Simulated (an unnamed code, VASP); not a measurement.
**P (blue phosphorene, 1 layer) in two plane-wave programs**

One calculation is typed for both programs; each brings its own data sets. How far apart do they land? Of the first pair: The structure shown is the start of the unnamed-code relaxation below; VASP solves that cell, so the two are compared at the walk's first step.

Calculated with the unnamed code; plane waves, with VASP 6.6.1 beside it; PBE.

## (1) Set-up

The cell holds 2 atoms: 2 P. Its edges and angles: a = 3.280 Å, b = 3.280 Å, c = 16.240 Å, α = 90.0°, β = 90.0°, γ = 120.0°. Vacuum lies along c.

## (2) the unnamed code: relaxation, PBE

The unnamed code runs on its default PAW (the set named soft_2) files.

The two programs are compared at the cell with which this relaxation starts, whose forces are those of its first step.

input.yaml reads:

```yaml
crystal:
  lattice:
    - [3.28, 0.0, 0.0]
    - [-1.64, 2.8405633244, 0.0]
    - [0.0, 0.0, 16.24]
  atoms:
    - { symbol: P, position: [0.6666666667, 0.3333333333, 0.4618226601] }
    - { symbol: P, position: [0.3333333333, 0.6666666667, 0.5381773399] }
kpoints:
  mp_grid: { grid: [12, 12, 1] }
hamiltonian:
  xc: pbe
scf:
  occupations: { method: fermi_dirac, width: 0.05 }
  convergence: { dr2_threshold: 1.0e-08 }
efield:
  axis: 3
  dipole_correction: true
  ramp_position: 0.97
  ramp_width: 0.04
relax:
  f_tol: 0.01
  cell: { fix: [c, alpha, beta] }
output:
  write_potential: true
  write_density: true
  volumetric_format: npy
```

Run with:

```console
dft run input.yaml --threads 2 --pin off --max-ram 4096MiB --backend cpu --events-out ev --progress --plain --runs-dir out
```

Numbers of over 12 decimals in the logs are rounded to 6 here.

The log of the run:

```text
Warning: relax.cell: scf.convergence.dr2_threshold = 1e-8 eV is looser than the 2e-10 eV advised for a relaxation that steers and ends on the stress (1e-10 eV for each atom of the cell: 2). What an SCF threshold leaves in a stress goes as its square root, and in the free energy as the threshold itself, and one threshold admits the most on a small cell: [figures from the program's tests cut] Set scf.convergence.dr2_threshold to 2e-10 eV or tighter. The threshold is an SCF's pass mark: one that does not reach it within its budget of iterations ends unconverged, or closes short of it on a stop that the run arms, and scf.convergence.dr2_threshold's page says what that costs each kind of run
Engine: dft, x86_64-unknown-linux-gnu
Pseudopotentials: kind: paw
Pseudopotential: P, paw, valence charge 5, recommended cutoff 420 eV (normal), P.paw
Functional definition: PBE
  parameter kappa = 0.804
  parameter beta = 0.066725
  exchange = pbe_x(kappa = kappa, mu = beta*pi^2/3)
  correlation = pbe_c(beta = beta)
Crystal: 2 atoms, lattice volume = 151.309 Å³
Basis set: ecut = 420 eV, 3019 PW (Γ), exchange–correlation on 48×48×240 points (8 copies of the dense FFT grid, shifted against one another)
Bands: 9, of which v1, the nominal top of the filled ones, is band 5 counted from 1 (4 counted from 0)
Symmetry: 6 space group operations
k-points: 19 of 144 (time reversal used)
Non-local potential: P, projectors of the file, l = 0: 2, l = 1: 2, l = 2: 2
PAW form: soft (Blöchl's): semilocal exchange-correlation on the pseudo side does not see the compensation charge
PAW one-centre angular grid: P, 110 points (default); XC on 64 Gauss nodes
Initial density: superposition of atomic densities (neutral atoms: chi_scale 0, normalization atom), corrected by the library's trained network
Initial wavefunctions: pseudopotential atomic-orbital guess
Functional: x = pbe(κ = 0.804, μ = 0.219515), c = pbe(β = 0.066725)
SCF iter   1: F=—  HF=-1511.324482 eV  |F-HF|=—  |Δ(HF+E_count)|=         —  Δρ=1.51e-3  dr2=3.62e-3  ethr=1.77e-3  p=-0.000 e·Å  D=-1.97e-4 V/Å  ΔV_dip=0.00 eV  dr2_dipole=1.47e-7  V_vac-E_F(+/−)=5.19/5.18 eV  ⟨swp⟩=8.6  Hψ=1820  notcnv=0
efield: sawtooth ramp at fractional position 0.9700 (set: `efield.ramp_position`, or a place that a band, a saddle search or an elastic batch's reference lends), width 0.0400; the density the first Hamiltonian is built on has a dipole p = -0.000 e·Å; the dipole correction subtracts the counter field D = -1.97e-4 V/Å, which shifts the + side's vacuum level by +0.00 eV against the − side's; the planar-averaged density in the ramp window peaks in size at 9.3e-6 e/Å³
preconditioner: auto → none  [insulator: Δε(μ)=1.877 eV  Ē_g=10.020 eV  σ=0.050 eV  W_gap=1.00  n_scr=8 (ndim 8)  ℏωp=9.5 eV  f_vac=0.654  D(μ)=0.00/eV (n_scr^D=0)  ε∞_Penn≈1.9]
SCF iter   2: F=—  HF=-1511.323573 eV  |F-HF|=—  |Δ(HF+E_count)|=   9.10e-4  Δρ=6.77e-4  dr2=6.45e-4  ethr=3.62e-5  p=0.000 e·Å  D=9.99e-5 V/Å  ΔV_dip=-0.00 eV  dr2_dipole=4.25e-7  V_vac-E_F(+/−)=5.18/5.18 eV  ⟨swp⟩=2.7  Hψ=459  notcnv=0
SCF iter   3: F=—  HF=-1511.323526 eV  |F-HF|=—  |Δ(HF+E_count)|=   4.61e-5  Δρ=1.62e-4  dr2=1.39e-4  ethr=6.45e-6  p=-0.001 e·Å  D=-1.07e-3 V/Å  ΔV_dip=0.02 eV  dr2_dipole=2.40e-5  V_vac-E_F(+/−)=5.20/5.18 eV  ⟨swp⟩=2.5  Hψ=328  notcnv=0
SCF iter   4: F=—  HF=-1511.323555 eV  |F-HF|=—  |Δ(HF+E_count)|=   2.86e-5  Δρ=1.79e-4  dr2=3.47e-4  ethr=1.39e-6  p=0.002 e·Å  D=1.91e-3 V/Å  ΔV_dip=-0.03 eV  dr2_dipole=7.99e-5  V_vac-E_F(+/−)=5.18/5.21 eV  ⟨swp⟩=2.8  Hψ=254  notcnv=0  recentre
SCF iter   5: F=—  HF=-1511.323499 eV  |F-HF|=—  |Δ(HF+E_count)|=   5.56e-5  Δρ=5.96e-5  dr2=1.02e-5  ethr=1.39e-6  p=-0.000 e·Å  D=-3.06e-4 V/Å  ΔV_dip=0.00 eV  dr2_dipole=1.93e-6  V_vac-E_F(+/−)=5.20/5.19 eV  ⟨swp⟩=1.7  Hψ=196  notcnv=0
SCF iter   6: F=—  HF=-1511.323501 eV  |F-HF|=—  |Δ(HF+E_count)|=   1.37e-6  Δρ=1.83e-5  dr2=4.00e-7  ethr=1.02e-7  p=-0.000 e·Å  D=-3.60e-5 V/Å  ΔV_dip=0.00 eV  dr2_dipole=1.65e-8  V_vac-E_F(+/−)=5.19/5.19 eV  ⟨swp⟩=2.4  Hψ=245  notcnv=0
SCF iter   7: F=—  HF=-1511.323489 eV  |F-HF|=—  |Δ(HF+E_count)|=   1.18e-5  Δρ=2.64e-6  dr2=5.15e-9  ethr=1.00e-10  p=-0.000 e·Å  D=-1.20e-6 V/Å  ΔV_dip=0.00 eV  dr2_dipole=6.80e-11  V_vac-E_F(+/−)=5.19/5.19 eV  ⟨swp⟩=11.1  Hψ=1486  notcnv=0
SCF iter   8: F=-1511.323489 eV  HF=-1511.323489 eV  |F-HF|=3.70e-10  |Δ(HF+E_count)|=   1.16e-8  Δρ=5.54e-7  dr2=7.80e-10  ethr=5.15e-11  p=-0.000 e·Å  D=-1.80e-6 V/Å  ΔV_dip=0.00 eV  dr2_dipole=1.23e-12  V_vac-E_F(+/−)=5.19/5.19 eV  ⟨swp⟩=7.1  Hψ=1050  notcnv=0
SCF 1 converged in 8 iterations: F = -1511.323489 eV  dr2 = 7.80e-10
[...]
SCF iter   2: F=—  HF=-1511.323507 eV  |F-HF|=—  |Δ(HF+E_count)|=   4.46e-6  Δρ=2.07e-5  dr2=4.40e-7  ethr=8.40e-8  p=-0.000 e·Å  D=-8.80e-7 V/Å  ΔV_dip=0.00 eV  dr2_dipole=1.86e-11  V_vac-E_F(+/−)=5.19/5.19 eV  ⟨swp⟩=2.0  Hψ=236  notcnv=0
SCF iter   3: F=—  HF=-1511.323507 eV  |F-HF|=—  |Δ(HF+E_count)|=   8.86e-8  Δρ=7.35e-6  dr2=4.27e-8  ethr=4.40e-9  p=0.000 e·Å  D=3.11e-6 V/Å  ΔV_dip=-0.00 eV  dr2_dipole=2.01e-10  V_vac-E_F(+/−)=5.19/5.19 eV  ⟨swp⟩=2.5  Hψ=266  notcnv=0
[...]
relax step   2: F+E_penalty+E_count = -1511.32350723 eV  Δ(F+E_penalty+E_count) = -1.815e-5 eV  max|allowed force component| = 3.303e-3 eV/Å  Δτ_max = 0.0010 Å  P = +0.011 GPa  Ω = 151.266 Å³  energy of the carried Pulay correction = +1.416e-6 eV  fix = [c, alpha, beta]  reactions: c -0.004 GPa  (6 SCF iters, accepted)
Initial wavefunctions: pseudopotential atomic-orbital guess (no wavefunctions were taken with the density)
iter 1 solved again at ethr=1.69e-6 eV; its pass at ethr=3.10e-3 eV (dr2=1.69e-4 eV) is discarded
SCF iter   1: F=—  HF=-1511.323518 eV  |F-HF|=—  |Δ(HF+E_count)|=         —  Δρ=8.90e-7  dr2=2.70e-9  ethr=1.69e-6  p=0.000 e·Å  D=5.01e-6 V/Å  ΔV_dip=-0.00 eV  dr2_dipole=5.25e-10  V_vac-E_F(+/−)=5.19/5.19 eV  ⟨swp⟩=3.3  Hψ=2348  notcnv=0
efield: sawtooth ramp at fractional position 0.9700 (set: `efield.ramp_position`, or a place that a band, a saddle search or an elastic batch's reference lends), width 0.0400; the density the first Hamiltonian is built on has a dipole p = 0.000 e·Å; the dipole correction subtracts the counter field D = 5.01e-6 V/Å, which shifts the + side's vacuum level by -0.00 eV against the − side's; the planar-averaged density in the ramp window peaks in size at 1.3e-7 e/Å³
eigensolver tolerance schedule: the retry pair's looser diagonalisation over-reported the residual by 62660.84 of it (diagonalisation noise at an unbounded share of the residual, at the tolerance the schedule requests for it); recorded, not acted on — ethr = c·dr2/N_el stays at c = 1.0e-1
preconditioner: auto → none  [insulator: Δε(μ)=1.931 eV  Ē_g=10.015 eV  σ=0.050 eV  W_gap=1.00  n_scr=8 (ndim 8)  ℏωp=9.5 eV  f_vac=0.649  D(μ)=0.00/eV (n_scr^D=0)  ε∞_Penn≈1.9]
SCF iter   2: F=—  HF=-1511.323506 eV  |F-HF|=—  |Δ(HF+E_count)|=   1.22e-5  Δρ=1.16e-6  dr2=1.54e-8  ethr=2.70e-11  p=-0.000 e·Å  D=-1.27e-5 V/Å  ΔV_dip=0.00 eV  dr2_dipole=3.59e-9  V_vac-E_F(+/−)=5.19/5.19 eV  ⟨swp⟩=15.6  Hψ=1774  notcnv=0
SCF iter   3: F=-1511.323506 eV  HF=-1511.323506 eV  |F-HF|=8.62e-11  |Δ(HF+E_count)|=   2.49e-9  Δρ=3.08e-7  dr2=1.42e-10  ethr=2.70e-11  p=0.000 e·Å  D=1.02e-6 V/Å  ΔV_dip=-0.00 eV  dr2_dipole=1.72e-11  V_vac-E_F(+/−)=5.19/5.19 eV  ⟨swp⟩=7.2  Hψ=1020  notcnv=0
SCF 3 converged in 3 iterations: F = -1511.323506 eV  dr2 = 1.42e-10
relax step   3: F+E_penalty+E_count = -1511.32350583 eV  Δ(F+E_penalty+E_count) = +1.404e-6 eV  max|allowed force component| = 3.304e-3 eV/Å  Δτ_max = 0.0000 Å  P = +0.011 GPa  Ω = 151.266 Å³  fix = [c, alpha, beta]  reactions: c -0.005 GPa  stress off target by 1.93e-2 GPa on what of the cell is left free  SCF on the basis re-selected at this cell (its energy is not comparable with the rows above)  (3 SCF iters)
basis re-selected at this cell: Δ(F+E_penalty+E_count) = +1.404e-6 eV, ΔP = -0.000 GPa vs the last step (what re-selecting the basis moved, of the pressure what is left beyond the Pulay correction that the steps carried, after the strain that the cell walked since its last selection, with what the two solves' SCF thresholds leave and, on support functions, any second-order correction that the steps lacked; it is no m [...]
WARN: The output density's exchange-correlation potential varies sharply where the density is thin. Do not read a vacuum level from v_tot or v_xc, or from such a field of the output density. On a cell that repeats whose density bears no net charge and no dipole along the vacuum's axis use v_es (v_loc + v_h of the components); under efield.dipole_correction with no amplitude use v_es + v_field, which holds any externa [...]
SCF converged after 3 iterations
Free energy (F): -1511.323506 eV
Harris-Foulkes:  -1511.323506 eV  (|F-HF|=8.62e-11)
Internal energy: -1511.323506 eV  (E = F + TS)
E sigma→0 (E₀):  -1511.323506 eV
Fermi energy:    -2.057943 eV
Dipole field:    D = -0.000005 V/Å  (p = -0.000005 e·Å, saw-weighted, corrected)
Work function:   Φ+ = 5.1916 eV   Φ− = 5.1916 eV
Levels:          The Fermi level and band energies are counted from a zero that moves with the ramp; work functions are not
--- Per-component energies (eV) ---
  E_band       = -82.311945
  E_kinetic    = 138.594141
  E_local      = -1870.715641  (includes V_loc(G=0)·N_el)
  E_nonlocal   = 67.939887
  E_hartree    = 858.426975
  E_xc         = -121.806781
  E_vxc        = -119.917482  (∫ρ·V_xc dr)
  E_paw        = -1138.662628  (= ΣΔE_a)
  E_vpaw       = -15.066906  (= ΣTr[D̂ρ^β])
  E_aug_tail   = 0.000007  (compensation charges beyond the density's cutoff)
  E_efield     = 0.000000  (sawtooth field / dipole correction)
  E_vefield    = 0.000009  (∫n·V_field dr)
  E_ewald      = 554.900535
  E_smearing   = -0.000000  (= −TS)
  E_closure    = 0.000000  (closes the sum)
  Σ components = -1511.323506   (vs F -1511.323506, Δ=0.00e0)
--- Forces (eV/Å), atoms counted from 1 ---
  atom   1  P      0.00000000    -0.00000000     0.00330423
  atom   2  P      0.00000000     0.00000000    -0.00330338
  max |Σ_I F_I| component: 8.44e-7 eV/Å
--- Stress (GPa, compression-positive) ---
        0.019343      -0.000000       0.000000
       -0.000000       0.019343      -0.000000
        0.000000      -0.000000      -0.004511
  P = ⅓ Tr σ = 0.0114 GPa (0.114 kbar)
--- Band table (eV; the first three rows and the last of 19) ---
  k-point 0: bands = ["-17.1500", "-9.4302", "-3.4395", "-3.1599", "-3.1599", "0.7281", "0.8654", "0.8654", "2.3489"]
  k-point 1: bands = ["-17.0382", "-9.3559", "-4.0441", "-3.4077", "-3.3741", "0.5460", "1.1815", "1.5897", "2.4922"]
  k-point 2: bands = ["-16.7053", "-9.1795", "-5.6294", "-3.9430", "-3.2081", "-0.1227", "1.8184", "2.5731", "2.8863"]
  k-point 18: bands = ["-12.6733", "-12.6733", "-8.3760", "-4.7576", "-4.7576", "-0.8576", "2.4961", "2.4961", "5.2472"]
--- Relaxed structure (2 steps of the walk, 2 accepted, 1 SCFs on fresh bases) ---
  F+E_penalty+E_count = -1511.32350583 eV   max|allowed force component| = 3.304e-3 eV/Å   (the final SCF, on the basis selected at the relaxed cell)
  cell:  # Å, volume = 151.2662 Å³
    - [3.279538, 0.0, 0]
    - [-1.639769, 2.840163, 0]
    - [0, 0, 16.24]
  atoms:
    - { symbol: P, position: [0.666667, 0.333333, 0.461763] }
    - { symbol: P, position: [0.333333, 0.666667, 0.538237] }
```

Elapsed: 3.5 s, on 2 threads of Intel Xeon Platinum 8488C (Sapphire Rapids), shared host; peak memory 0.44 GiB.

## (3) VASP: single point, PBE, start cell, pair 1

The same cell, functional, mesh and smearing now go to VASP, with its own data sets.

Lines of VASP's logs that name or quote its potential files are left out.

INCAR reads:

```
SYSTEM = P
PREC = Accurate
ENCUT = 400
EDIFF = 1E-06
NELM = 120
ISMEAR = -1
SIGMA = 0.05
LREAL = .FALSE.
ALGO = Normal
GGA = PE
NBANDS = 11
LORBIT = 11
LWAVE = .FALSE.
LCHARG = .FALSE.
ISIF = 2
LDIPOL = .TRUE.
IDIPOL = 3
DIPOL = 0.5 0.5 0.5
LVHAR = .TRUE.
LASPH = .TRUE.
GGA_COMPAT = .FALSE.
EFERMI = MIDGAP
NELMDL = -8
```

POSCAR reads:

```
P
1.0
    3.2800000000      0.0000000000      0.0000000000
   -1.6400000000      2.8405630000      0.0000000000
    0.0000000000      0.0000000000     16.2400000000
P
2
Direct
    0.6666666080      0.3333332160      0.4618226601
    0.3333333920      0.6666667840      0.5381773399
```

KPOINTS reads:

```
Automatic mesh
0
Gamma
12 12 1
0 0 0
```

The projector-augmented-wave data sets are P (PBE family, release 64).

Run with:

```console
mpirun -np 1 vasp_std
```

The log of the run:

```text
[banner, memory and clock lines left out]
running    1 mpi-ranks, on    1 nodes
 distrk:  each k-point on    1 cores,    1 groups
 distr:  one band on    1 cores,    1 groups

 POSCAR found type information on POSCAR P
 POSCAR found :  1 types and       2 ions
 LDA part: xc-table for (Slater+PW92), standard interpolation
 POSCAR, INCAR and KPOINTS ok, starting setup
 FFT: planning ... GRIDC
 FFT: planning ... GRID_SOFT
 FFT: planning ... GRID
 WAVECAR not read
 entering main loop
       N       E                     dE             d eps       ncg     rms          rms(c)
DAV:   1     0.489225475897E+02    0.48923E+02   -0.29266E+03   418   0.514E+02
DAV:   2    -0.663731182460E+01   -0.55560E+02   -0.51524E+02   667   0.105E+02
DAV:   3    -0.107728297272E+02   -0.41355E+01   -0.41233E+01   560   0.348E+01
DAV:   4    -0.108274255494E+02   -0.54596E-01   -0.54582E-01   592   0.469E+00
DAV:   5    -0.108280914865E+02   -0.66594E-03   -0.66591E-03   604   0.483E-01
DAV:   6    -0.108280977477E+02   -0.62612E-05   -0.62611E-05   603   0.491E-02
DAV:   7    -0.108280979451E+02   -0.19739E-06   -0.19743E-06   631   0.590E-03
DAV:   8    -0.108280979473E+02   -0.22634E-08   -0.23434E-08   509   0.610E-04    0.693E+00
DAV:   9    -0.107613857432E+02    0.66712E-01   -0.44440E-02   545   0.106E+00    0.407E+00
DAV:  10    -0.107323866420E+02    0.28999E-01   -0.80292E-02   569   0.147E+00    0.221E-01
DAV:  11    -0.107326547852E+02   -0.26814E-03   -0.44625E-03   506   0.445E-01    0.885E-02
DAV:  12    -0.107326720248E+02   -0.17240E-04   -0.19244E-04   593   0.900E-02    0.589E-02
DAV:  13    -0.107326981361E+02   -0.26111E-04   -0.10323E-04   516   0.515E-02    0.144E-02
DAV:  14    -0.107327095454E+02   -0.11409E-04   -0.83355E-06   560   0.181E-02    0.139E-02
DAV:  15    -0.107327519879E+02   -0.42443E-04   -0.32392E-05   465   0.204E-02    0.248E-02
DAV:  16    -0.107327538061E+02   -0.18182E-05   -0.13001E-06   609   0.590E-03    0.125E-02
DAV:  17    -0.107327786070E+02   -0.24801E-04   -0.27658E-06   488   0.719E-03    0.788E-03
DAV:  18    -0.107327828729E+02   -0.42658E-05   -0.21887E-07   595   0.204E-03    0.531E-03
DAV:  19    -0.107328019488E+02   -0.19076E-04   -0.52275E-07   530   0.272E-03    0.622E-03
DAV:  20    -0.107328051573E+02   -0.32085E-05   -0.73242E-08   525   0.108E-03    0.367E-03
DAV:  21    -0.107328075312E+02   -0.23739E-05   -0.10495E-07   447   0.138E-03    0.118E-03
DAV:  22    -0.107328077300E+02   -0.19884E-06   -0.66729E-09   396   0.501E-04
   1 F= -.10732808E+02 E0= -.10732808E+02  d E =-.109282E-08
```

(Part 1 of 2 ends here.)

[Lines on the potential files, build, host, timing and source positions are cut from VASP's logs without a mark.]

[Logs are printed without paths, hosts, clocks, repeated set-up lines and the standing remarks that a program may print on its own settings, such as how far it seeks lower states.]

[Hosts, paths, dates, database ids (printed as entryN), source tags and the programs' standing remarks are cut or masked in the printed files.]

[VASP runs that did not converge can be left out without a line of their own.]
